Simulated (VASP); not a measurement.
Runs of VASP 6.6.1 on Sr2TeO. All rows change the cell; the cell of one of them follows. Symmetry: P4/mmm, No. 123, tetragonal system. The conventional cell has a = 5.032 Å, b = 5.032 Å, c = 4.585 Å, α = 90.00°, β = 90.00°, γ = 90.00°. Sr (site symmetry mmm) has 2 O at 2.52 Å as nearest neighbours. Around Te (site symmetry 4/mmm) lie 8 Sr at 3.40 Å. O (site symmetry 4/mmm) is surrounded by 4 Sr at 2.52 Å. The cell was built by a generator and needn't be a form met in nature.

```tsv
task	cell	k mesh	cutoff (eV)	smearing	gap on the mesh (eV)	pressure (GPa)	relaxed volume (Å³/atom)
single point	species swapped into the SrFeO2 type (P4/mmm, No. 123)	4 × 4 × 4	520	gaussian 0.1 eV	1.31	0.3	-
single point	species swapped into the SrFeO2 type (P4/mmm, No. 123)	6 × 6 × 6	520	gaussian 0.02 eV	1.31	0.2	-
relaxation of cell and atoms	relaxed from: species swapped into the SrFeO2 type (P4/mmm, No. 123)	6 × 6 × 6	600	gaussian 0.02 eV	1.31	0.0	(b)
relaxation of cell and atoms	relaxed from: species swapped into the SrFeO2 type (P4/mmm, No. 123)	4 × 4 × 4	600	gaussian 0.1 eV	1.30	0.0	(a)
```

Alike in all rows: level PBE; potentials or basis VASP PAW PBE potentials, release 64 (Sr_sv, Te, O); no spin polarisation.

Task: Estimate the missing entries.

Result: (a) 29.25; (b) 29.18.

Caveats: spin-orbit coupling is left out, which moves the levels of the heavy elements; the volume moved by over 15 % at a fixed basis, so the end points are rough (some runs).

A k mesh can miss the band edges, and the runs leave out spin-orbit coupling on Sr, Te.

Wall times with 4 atoms in the input: PBE single point (2 runs), 32 to 59 s each; PBE cell relaxation (2 runs), 1.8 to 2.2 min each. They ran on one MPI rank of Intel Xeon 6975P-C (Granite Rapids). Launch command: `mpirun -np 1 vasp_std > vasp.out`. This isn't a like-for-like benchmark. The hosts were shared with other jobs, which can slow a run.
